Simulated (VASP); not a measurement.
Input:

```xyz
5
Lattice="4.0965 0.0000 0.0000 0.0000 4.0965 0.0102 0.0000 0.0102 4.0965" Properties=species:S:1:pos:R:3 pbc="T T T"
Sr     2.0482     2.0534     2.0534
Hf     0.0000     0.0000     0.0000
O      0.0000     2.0482     0.0051
O      2.0482     0.0000     0.0000
O      0.0000     0.0051     2.0482
```

Calculation: PBEsol GGA, VASP's PBE PAW potentials (set 64) (plane waves; VASP). Numerical set-up: 600 eV cut-off, 6×6×6 Γ-centred mesh, Gaussian smearing of 0.050 eV, potentials Sr_sv Hf_pv O.

**Question.** Estimate the energy per atom (σ→0).

**Answer.** 
```json
{
 "energy per atom (σ→0)": "-870.9 kJ/mol of atoms"
}
```

Total energies compare only between runs with the same potentials, cut-off and functional.

The structure comes from a computed database's SrHfO3 entry (Pm-3m); how it stands against other phases isn't given here. This cell was strained or had an atom moved on purpose.
